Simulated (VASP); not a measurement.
# Zr2SiC with PBE + D4: from relaxation to properties

Wanted: the relaxed cell of Zr2SiC and its properties. The steps: rough relaxation of the start cell, relaxing cell and atoms (PBE + D4), density, ELF and potential (PBE + D4), band structure (PBE + D4), density of states (PBE + D4), volume scan with PBE + D4, fit for PBE + D4, core-level energies (PBE + D4) and a single point (PBE + D4), changed input. The cell is invented: it takes the structure of COD entry 1539492, ZrC (space group 225 there), with some of its atoms replaced by other elements, volume scaled by an estimate. It may not be a known or stable phase.

Program: VASP 6.6.1. Level of theory: PBE with D4; plane waves and PAW (Zr_sv, Si, C); invented cell. Results are calculated unless marked as measured.

**1. Starting point**

Before any relaxation, the start is as follows. It takes space group R-3m (No. 166, trigonal). Conventional cell: a = 3.471 Å, b = 3.471 Å, c = 17.002 Å, α = 90.00°, β = 90.00°, γ = 120.00°. Nearest to Zr lie 3 Si at 2.45 Å and 3 C at 2.45 Å. Nearest to Si lie 6 Zr at 2.45 Å. Nearest to C lie 6 Zr at 2.45 Å. It derives from ZrC. it takes the structure of COD entry 1539492, ZrC (space group 225 there), with some of its atoms replaced by other elements, volume scaled by an estimate. Farther neighbours are not listed.

**2. Rough relaxation of the start cell**

The start is only an estimate, so a cheap relaxation brings it near a minimum before any careful run. PBE, the usual starting point, adds the gradient of the density. A dispersion term adds the long-range attraction that semilocal functionals lack. D4 lets the coefficients depend on atomic charges too.

The input, INCAR:

```
SYSTEM = Zr2SiC
PREC = Normal
ENCUT = 520
EDIFF = 1E-05
NELM = 60
ISMEAR = -1
SIGMA = 0.05
LREAL = .FALSE.
ALGO = Fast
GGA = PE
IVDW = 13
NBANDS = 22
LORBIT = 11
LWAVE = .FALSE.
LCHARG = .FALSE.
KPAR = 2
IBRION = 2
NSW = 40
ISIF = 3
EDIFFG = -0.04
```

The input, POSCAR:

```
Zr2SiC
1.0
    1.7353020000      1.0018770000      5.6674720000
   -1.7353020000      1.0018770000      5.6674720000
    0.0000000000     -2.0037540000      5.6674720000
Zr Si C
2 1 1
Direct
    0.7500000000      0.7500000000      0.7500000000
    0.2500000000      0.2500000000      0.2500000000
    0.5000000000      0.5000000000      0.5000000000
    0.0000000000      0.0000000000      0.0000000000
```

The input, KPOINTS:

```
Automatic mesh
0
Gamma
6 6 6
0 0 0
```

The projector-augmented-wave data sets are Zr_sv, Si and C (PBE family, release 64).

Launch:

```sh
> mpirun -np 2 vasp_std
```

The log of the run:

```text
[banner, memory and clock lines left out]
running    2 mpi-ranks, on    1 nodes
 distrk:  each k-point on    1 cores,    2 groups
 distr:  one band on    1 cores,    1 groups

 POSCAR found type information on POSCAR ZrSiC
 POSCAR found :  3 types and       4 ions
 LDA part: xc-table for (Slater+PW92), standard interpolation
 POSCAR, INCAR and KPOINTS ok, starting setup
 FFT: planning ... GRIDC
 FFT: planning ... GRID_SOFT
 FFT: planning ... GRID
 WAVECAR not read
 entering main loop
       N       E                     dE             d eps       ncg     rms          rms(c)
DAV:   1     0.251133159128E+03    0.25113E+03   -0.16934E+04  1408   0.145E+03
DAV:   2    -0.145152490836E+02   -0.26565E+03   -0.25319E+03  1642   0.382E+02
DAV:   3    -0.355588468682E+02   -0.21044E+02   -0.20650E+02  2564   0.842E+01
DAV:   4    -0.363506518034E+02   -0.79180E+00   -0.79037E+00  1778   0.161E+01
DAV:   5    -0.363847289806E+02   -0.34077E-01   -0.34074E-01  2184   0.257E+00    0.286E+01
RMM:   6    -0.330448630030E+02    0.33399E+01   -0.12133E+01  1533   0.158E+01    0.128E+01
RMM:   7    -0.328031462727E+02    0.24172E+00   -0.32629E+00  1628   0.765E+00    0.592E+00
RMM:   8    -0.328205833203E+02   -0.17437E-01   -0.10838E+00  1817   0.428E+00    0.147E+00
RMM:   9    -0.328062100542E+02    0.14373E-01   -0.24116E-01  1657   0.277E+00    0.133E+00
RMM:  10    -0.328137585746E+02   -0.75485E-02   -0.91477E-02  1969   0.138E+00    0.440E-01
RMM:  11    -0.328160504685E+02   -0.22919E-02   -0.33888E-02  2049   0.707E-01    0.317E-01
RMM:  12    -0.328166843283E+02   -0.63386E-03   -0.11280E-02  2050   0.482E-01    0.184E-01
RMM:  13    -0.328170289814E+02   -0.34465E-03   -0.46370E-03  2124   0.312E-01    0.278E-02
RMM:  14    -0.328171883006E+02   -0.15932E-03   -0.16601E-03  2081   0.156E-01    0.283E-02
RMM:  15    -0.328172544901E+02   -0.66189E-04   -0.67939E-04  1908   0.926E-02    0.263E-02
RMM:  16    -0.328172830202E+02   -0.28530E-04   -0.28448E-04  1744   0.624E-02    0.348E-02
WARNING in EDDRMM: call to ZHEGV failed, returncode =   6  3      9
RMM:  17    -0.328172935574E+02   -0.10537E-04   -0.11139E-04  1602   0.443E-02    0.289E-02
RMM:  18    -0.328173004394E+02   -0.68820E-05   -0.66107E-05  1542   0.405E-02
   1 F= -.33994048E+02 E0= -.33988997E+02  d E =-.339940E+02
 curvature:   0.00 expect dE= 0.000E+00 dE for cont linesearch  0.000E+00
 trial: gam= 0.00000 g(F)=  0.303E+01 g(S)=  0.141E+01 ort = 0.000E+00 (trialstep = 0.100E+01)
 search vector abs. value=  0.444E+01
 bond charge predicted
       N       E                     dE             d eps       ncg     rms          rms(c)
DAV:   1    -0.365463023258E+02   -0.37290E+01   -0.89104E+02  1448   0.257E+02    0.215E+01
RMM:   2    -0.346382104065E+02    0.19081E+01   -0.62268E+01  1552   0.593E+01    0.116E+01
RMM:   3    -0.330660909569E+02    0.15721E+01   -0.14186E+01  1687   0.271E+01    0.261E+00
RMM:   4    -0.334162873909E+02   -0.35020E+00   -0.35995E+00  2111   0.107E+01    0.130E+00
RMM:   5    -0.335334188806E+02   -0.11713E+00   -0.11160E+00  2212   0.528E+00    0.636E-01
RMM:   6    -0.335995992886E+02   -0.66180E-01   -0.56177E-01  2263   0.328E+00    0.588E-01
RMM:   7    -0.336321113862E+02   -0.32512E-01   -0.24207E-01  2290   0.224E+00    0.282E-01
RMM:   8    -0.336482485496E+02   -0.16137E-01   -0.14563E-01  2229   0.168E+00    0.174E-01
RMM:   9    -0.336561171766E+02   -0.78686E-02   -0.74330E-02  2287   0.119E+00    0.944E-02
RMM:  10    -0.336608551592E+02   -0.47380E-02   -0.43390E-02  2298   0.846E-01    0.127E-01
RMM:  11    -0.336637383461E+02   -0.28832E-02   -0.24974E-02  2276   0.634E-01    0.189E-01
RMM:  12    -0.336651896722E+02   -0.14513E-02   -0.14375E-02  2159   0.492E-01    0.144E-01
RMM:  13    -0.336661202434E+02   -0.93057E-03   -0.86265E-03  2139   0.369E-01    0.135E-01
RMM:  14    -0.336667183951E+02   -0.59815E-03   -0.52944E-03  1987   0.276E-01    0.152E-01
RMM:  15    -0.336670256841E+02   -0.30729E-03   -0.33091E-03  1969   0.323E-01    0.107E-01
RMM:  16    -0.336672237666E+02   -0.19808E-03   -0.22870E-03  2100   0.203E-01    0.870E-02
RMM:  17    -0.336673339650E+02   -0.11020E-03   -0.13057E-03  1873   0.148E-01    0.790E-02
RMM:  18    -0.336674018712E+02   -0.67906E-04   -0.81957E-04  1889   0.118E-01    0.700E-02
RMM:  19    -0.336674555911E+02   -0.53720E-04   -0.53095E-04  1517   0.889E-02    0.708E-02
RMM:  20    -0.336674862374E+02   -0.30646E-04   -0.32920E-04  1589   0.747E-02    0.702E-02
RMM:  21    -0.336674984146E+02   -0.12177E-04   -0.21700E-04  1542   0.723E-02    0.416E-02
RMM:  22    -0.336675103011E+02   -0.11887E-04   -0.14246E-04  1330   0.516E-02    0.328E-02
RMM:  23    -0.336675206618E+02   -0.10361E-04   -0.11180E-04  1262   0.403E-02    0.346E-02
RMM:  24    -0.336675225800E+02   -0.19182E-05   -0.68035E-05  1355   0.434E-02
   2 F= -.34615106E+02 E0= -.34605447E+02  d E =-.621059E+00
[... from here on, the cycles between the ionic steps are left out ...]
   3 F= -.35118267E+02 E0= -.35110326E+02  d E =-.112422E+01
   4 F= -.35119803E+02 E0= -.35111946E+02  d E =-.112576E+01
   5 F= -.35355324E+02 E0= -.35348585E+02  d E =-.235522E+00
   6 F= -.35355494E+02 E0= -.35348734E+02  d E =-.235692E+00
   7 F= -.35544159E+02 E0= -.35538224E+02  d E =-.188664E+00
   8 F= -.35627845E+02 E0= -.35619761E+02  d E =-.272350E+00
   9 F= -.35615382E+02 E0= -.35610526E+02  d E =-.259888E+00
  10 F= -.35678498E+02 E0= -.35673562E+02  d E =-.323003E+00
  11 F= -.35679230E+02 E0= -.35674362E+02  d E =-.323735E+00
  12 F= -.35680122E+02 E0= -.35675288E+02  d E =-.324628E+00
  13 F= -.35663618E+02 E0= -.35658751E+02  d E =0.165037E-01
[...]
WARNING in EDDRMM: call to ZHEGV failed, returncode =   6  3     13
  14 F= -.35685483E+02 E0= -.35680688E+02  d E =-.536123E-02
  15 F= -.35685490E+02 E0= -.35680695E+02  d E =-.536793E-02
  16 F= -.35685178E+02 E0= -.35680377E+02  d E =-.505586E-02
  17 F= -.35685488E+02 E0= -.35680693E+02  d E =-.536652E-02
 curvature:  -0.00 expect dE=-0.165E-06 dE for cont linesearch -0.911E-08
 ZBRENT: accuracy reached
 trial: gam=-0.03761 g(F)=  0.193E-03 g(S)=  0.323E-03 ort = 0.962E-03 (trialstep = 0.103E+01)
 search vector abs. value=  0.490E-03
 bond charge predicted
       N       E                     dE             d eps       ncg     rms          rms(c)
DAV:   1    -0.345877291006E+02    0.19297E-03   -0.71081E-02  1414   0.227E+00    0.225E-01
RMM:   2    -0.345871455275E+02    0.58357E-03   -0.21516E-03  1535   0.370E-01    0.905E-02
RMM:   3    -0.345869621887E+02    0.18334E-03   -0.60693E-04  1648   0.173E-01    0.431E-02
RMM:   4    -0.345869666642E+02   -0.44755E-05   -0.19626E-04  1750   0.819E-02    0.210E-02
RMM:   5    -0.345869741312E+02   -0.74670E-05   -0.65421E-05  1355   0.387E-02
  18 F= -.35685717E+02 E0= -.35681014E+02  d E =-.228989E-03
 trial-energy change:   -0.000229  1 .order   -0.000253   -0.000495   -0.000010
 step:   1.0532(harm=  1.0532)  dis= 0.00156  next Energy=   -35.685741 (dE=-0.253E-03)
 reached required accuracy - stopping structural energy minimisation
```

Elapsed: 4.3 min, on 2 MPI ranks of Intel Xeon 6975P-C (Granite Rapids), shared host; peak memory 0.48 GiB.

Lines that name or quote the potential files are left out of all logs, and their timing lines are given in words.

From OUTCAR (step 2):

```text
ion  position               nearest neighbor table
   1  0.750  0.750  0.750-   3 2.45   4 2.45   3 2.45   3 2.45   4 2.45   4 2.45   2 3.47   2 3.47
                             2 3.47   2 3.47   2 3.47   2 3.47
   2  0.250  0.250  0.250-   4 2.45   3 2.45   4 2.45   4 2.45   3 2.45   3 2.45   1 3.47   1 3.47
                             1 3.47   1 3.47   1 3.47   1 3.47
   3  0.500  0.500  0.500-   2 2.45   1 2.45   2 2.45   2 2.45   1 2.45   1 2.45
   4  0.000  0.000  0.000-   1 2.45   2 2.45   1 2.45   1 2.45   2 2.45   2 2.45

  LATTYP: Found a trigonal (rhomboedric) cell.
 ALAT       =     6.0112618829
 COS(alpha) =     0.8333333013

 Subroutine GETGRP returns: Found 12 space group operations
 (whereof 12 operations were pure point group operations)

The static configuration has the point symmetry D_3d.

 Found     32 irreducible k-points:

   k-points           NKPTS =     32   k-points in BZ     NKDIM =     32   number of bands    NBANDS=     22

   dimension x,y,z NGX =    36 NGY =   36 NGZ =   36
   dimension x,y,z NGXF=    72 NGYF=   72 NGZF=   72

   ENCUT  =  520.0 eV  38.22 Ry    6.18 a.u.  11.18 11.18 11.18*2*pi/ulx,y,z

   NELECT =      32.0000    total number of electrons

 k-points in reciprocal lattice and weights: Automatic mesh
   0.00000000  0.00000000  0.00000000       0.005
   0.16666667 -0.00000000 -0.00000000       0.028
   0.33333333  0.00000000 -0.00000000       0.028
   0.50000000  0.00000000 -0.00000000       0.014
   0.16666667  0.16666667 -0.00000000       0.028
   0.33333333  0.16666667 -0.00000000       0.056
   0.50000000  0.16666667 -0.00000000       0.056
  -0.33333333  0.16666667  0.00000000       0.056
  -0.16666667  0.16666667  0.00000000       0.028
[...]
-0.33333333  0.50000000  0.33333333       0.028
   0.50000000  0.50000000  0.50000000       0.005

 average (electrostatic) potential at core
       1 -73.8060       2 -73.8060       3 -79.7198       4 -44.5571

 E-fermi :   9.7306

 k-point     1 :       0.0000    0.0000    0.0000
  band No.  band energies     occupation
    ...
     11       4.0107      2.00000
     12       6.8378      2.00000
     13       6.8378      2.00000
     14       8.3799      2.00000
     15       9.3209      1.99945
     16      10.3501      0.00001
     17      10.3501      0.00001
     18      11.5923      0.00000
     19      11.5923      0.00000
     20      12.7873      0.00000
    ...

 k-point     2 :       0.1667   -0.0000   -0.0000
  band No.  band energies     occupation
    ...
     12       6.4150      2.00000
     13       6.9765      2.00000
     14       7.9094      2.00000
     15       9.2538      1.99986
     16       9.2962      1.99966
     17      10.4070      0.00000
     18      10.5118      0.00000
     19      11.4605      0.00000
     20      12.4740      0.00000
     21      12.6670      0.00000
    ...

 k-point     3 :       0.3333    0.0000   -0.0000
  band No.  band energies     occupation
    ...
     12       6.2685      2.00000
     13       6.8969      2.00000
     14       7.0339      2.00000
     15       7.6662      2.00000
     16       8.5669      2.00000
     17      10.1650      0.00034
     18      10.9866      0.00000
     19      11.9283      0.00000
     20      12.6478      0.00000
     21      12.9831      0.00000
    ...

  DFT-D4 for vdW energy calculation

  Edisp (eV):   -1.09874

  Total       0.01737     0.01737     0.02613     0.00000    -0.00000     0.00000
  in kB       0.43717     0.43717     0.65784     0.00000    -0.00000     0.00000
  external pressure =        0.51 kB  Pullay stress =        0.00 kB

  energy-cutoff  :      520.00
  volume of cell :       63.64
      direct lattice vectors                 reciprocal lattice vectors
     1.656363081  0.956301606  6.696464077     0.301866182  0.174282533  0.049777514
    -1.656363081  0.956301606  6.696464077    -0.301866182  0.174282533  0.049777514
     0.000000000 -1.912603212  6.696464077     0.000000000 -0.348565067  0.049777514

 POSITION                                       TOTAL-FORCE (eV/Angst)
 -----------------------------------------------------------------------------------
      0.00000      0.00000     14.67708         0.000000      0.000000      0.005996
      0.00000      0.00000      5.41231        -0.000000      0.000000     -0.005996
      0.00000      0.00000     10.04470        -0.000000     -0.000000      0.000000
      0.00000      0.00000     20.08939         0.000000      0.000000      0.000000
 -----------------------------------------------------------------------------------
    total drift:                               -0.000000      0.000000     -0.000000

  FREE ENERGIE OF THE ION-ELECTRON SYSTEM (eV)
  ---------------------------------------------------
  free  energy   TOTEN  =       -35.6857174619 eV

  energy  without entropy=      -35.6763109760  energy(sigma->0) =      -35.68101422

 reached required accuracy - stopping structural energy minimisation

 total charge
# of ion       s       p       d       tot
------------------------------------------
    1        2.177   6.016   1.693   9.886
    2        2.177   6.016   1.693   9.886
    3        0.804   0.850   0.000   1.654
    4        0.886   1.500   0.000   2.386
--------------------------------------------------
tot          6.045  14.382   3.385  23.812

[... 3 further parts left out ...]
```

CONTCAR:

```
Zr2SiC
   1.00000000000000
     1.6563630811697860    0.9563016059905517    6.6964640767444248
    -1.6563630811697860    0.9563016059905517    6.6964640767444248
     0.0000000000000000   -1.9126032119811034    6.6964640767444248
  Zr              Si              C
     2     1     1
Direct
     0.7305887712163291    0.7305887712163291    0.7305887712163291
     0.2694112287836709    0.2694112287836709    0.2694112287836709
     0.5000000000000000    0.5000000000000000    0.5000000000000000
     1.0000000000000000    1.0000000000000000    1.0000000000000000
```

The k-mesh is coarse for a metal. This relaxation is a rough one on cheap settings, only to bring the start near its minimum. Dispersion corrections of this kind ignore metallic screening and tend to overbind metals. The run keeps the 12 symmetry operations of its start, so it cannot find a distortion of lower symmetry.

Relaxation path:

```
step  energy less that of the first step (eV)  largest force (eV/Å)  pressure (GPa)  volume (Å³)
   1                                   0.0000                5.6013           16.95        59.12
   2                                  -0.6211                0.4913          -17.00        73.53
   3                                  -1.1242                1.0244           -7.61        66.82
   4                                  -1.1258                1.1247           -7.06        66.54
   5                                  -1.3613                0.0572            4.16        61.98
   6                                  -1.3614                0.0277            3.90        62.07
   7                                  -1.5501                0.1460            2.57        62.62
   8                                  -1.6338                0.0105            1.98        62.92
   9                                  -1.6213                0.6288            2.36        63.18
  10                                  -1.6844                0.1815            1.85        63.08
  11                                  -1.6852                0.2978            1.91        63.12
  12                                  -1.6861                0.2703            1.88        63.11
  13                                  -1.6696                0.3950           -3.82        65.06
  14                                  -1.6914                0.0407           -0.12        63.74
  15                                  -1.6914                0.0433           -0.12        63.73
  16                                  -1.6911                0.0939            0.35        63.59
  17                                  -1.6914                0.0447           -0.01        63.72
  18                                  -1.6917                0.0060            0.05        63.64
```

```csv
cell as run,before,after,change
a (Å),6.011,6.964,+15.9 %
b (Å),6.011,6.964,+15.9 %
c (Å),6.011,6.964,+15.9 %
α (°),33.56,27.52,-18.0 %
β (°),33.56,27.52,-18.0 %
γ (°),33.56,27.52,-18.0 %
volume (Å³/atom),14.78,15.91,+7.7 %
```

The atoms that moved most (Å, as changes of fractional coordinates times the final cell):

```
atom     dx     dy      dz  length
 Zr1  0.000  0.000  -0.390   0.390
 Zr2  0.000  0.000   0.390   0.390
```

The relaxed structure:

```
Zr Si C
1.0
     1.65636    0.95630    6.69646
    -1.65636    0.95630    6.69646
     0.00000   -1.91260    6.69646
Zr Si C
2 1 1
Direct
  0.73059 0.73059 0.73059
  0.26941 0.26941 0.26941
  0.50000 0.50000 0.50000
  0.00000 0.00000 0.00000
```

This step gave:

| Item | Value |
| --- | --- |
| electrons | 32 |
| bands | 22 |
| irreducible k-points | 32 |
| symmetry operations | 12 |
| free energy (TOTEN) | -35.69 eV |
| energy at zero smearing | -35.68 eV |
| Fermi energy | 9.731 eV |
| pressure | 0.05107 GPa |
| metallic | yes |
| SCF cycles over all ionic steps | 211 |

It ends with a largest force of 0.006 eV/Å and a pressure of 0.05 GPa.

(Continued in part 2 of 5.)

[Lines on the potential files, build, host, timing and source positions are cut from VASP's logs without a mark.]

[Logs are printed without paths, hosts, clocks, repeated set-up lines and the standing remarks that a program may print on its own settings, such as how far it seeks lower states.]

[Hosts, paths, dates, database ids (printed as entryN), source tags and the programs' standing remarks are cut or masked in the printed files.]

[A measured line is paired with the nearest computed mode of its activity, which favours agreement.]

[In band tables of VASP the shares of atoms and orbitals are scaled to a sum of 1 inside the atoms' spheres.]
